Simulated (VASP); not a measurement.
Given:

```
CELL_PARAMETERS angstrom
      0.00000     2.20102     2.20102
      2.20102     0.00000     2.20102
      2.20102     2.20102     0.00000
ATOMIC_POSITIONS crystal
  Nb 0.00000 0.00000 0.00000
  N  0.50000 0.50000 0.50000
```

Level of theory: SCAN meta-GGA, VASP's PBE PAW potentials (set 64) (plane waves; VASP). Settings: 520 eV cut-off, 16×16×16 Γ-centred mesh, tetrahedra with Blöchl corrections, potentials Nb_sv N.

Q: Estimate the energy per atom (σ→0), band gap (over mesh and band path) with the smallest direct gap where there is one.

A: 
| Item | Result |
|---|---|
| band gap (over mesh and band path) | none (metal, semimetal or under 0.01 eV) |
| energy per atom (σ→0) | -22.390 eV/atom |

Total energies compare only between runs with the same potentials, cut-off and functional.

The compound is NbN in the rock salt structure, the cubic δ form, which competes with hexagonal ones. It was relaxed first.
